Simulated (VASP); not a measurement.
Write the native input for VASP 6.6.1 that does the following.

| Quantity | Value |
| --- | --- |
| Task | single point |
| Functional | PBE |
| Potentials or basis | VASP PAW PBE potentials, release 64 (O, Se, Zn) |
| Cutoff | 520 eV |
| k mesh | 3 × 3 × 2 |
| Occupations | fermi-dirac, width 0.05 eV |
| Spin | no spin polarisation |
| Dipole correction | no |
| Further INCAR settings | ALGO = Normal; EDIFF = 1e-06; NBANDS = 54 |

The structure of ZnSe4O8 (a cell with a defect) lies in POSCAR:

```
ZnSe4O8
1.0
    5.2293890000      0.0062170000     -0.0412650000
    0.0054800000      4.6979130000     -0.0252800000
   -0.0612680000     -0.0425870000      7.8640340000
O Se Zn
8 4 1
Direct
    0.2777567714      0.1721364164      0.8241416863
    0.7425173365      0.8531498328      0.3797619143
    0.7205120441      0.0860796229      0.8507291579
    0.2387414029      0.8773250014      0.3652707300
    0.5533207227      0.5669795998      0.9930689547
    0.4581090942      0.4211718457      0.4644786755
    1.0233516565      0.6911697162      0.7135128582
    0.0390181332      0.3061769926      0.0942881526
    0.5164326675      0.2438289985      1.0088544367
    0.4638165470      0.7287258049      0.5419724251
   -0.0058321921      0.1308386458      0.3250831489
    1.0306780886      0.8772813305      0.8773121535
    0.9725472040      0.6987664643      0.1860986329
```

The cell was built by a generator and needn't be a form met in nature.

The input as run:

INCAR

```
PREC = Accurate ; ENCUT = 520
EDIFF = 1E-6 ; ISMEAR = -1
SIGMA = 0.05 ; LREAL = False
LASPH = True ; NELM = 100
ALGO = Normal ; ISIF = 2
LWAVE = False ; LCHARG = True
GGA = PE ; LELF = True
LVHAR = True ; NBANDS = 54
```

KPOINTS

```
Automatic mesh
0
Gamma
  3 3 2
```

Potentials or basis: VASP PAW PBE potentials, release 64 (O, Se, Zn).

Launch:

```sh
$ cat potpaw_PBE.64/O/POTCAR potpaw_PBE.64/Se/POTCAR potpaw_PBE.64/Zn/POTCAR > POTCAR
$ mpirun -np 1 vasp_std > vasp.out
```

Results of the run:

```yaml
Pressure: 10.9 GPa
Largest_force: 6.310 eV/Å
Band_gap_on_the_k_mesh: 1.11 eV, indirect (least direct gap 1.28 eV)
```

Caveat: the k mesh is coarse (spacing up to 0.45 Å⁻¹), so the values aren't converged.

Run time: 93 s on 1 thread of Intel(R) Xeon(R) 6975P-C (Granite Rapids), with other jobs on the host, peak memory 0.31 GiB.
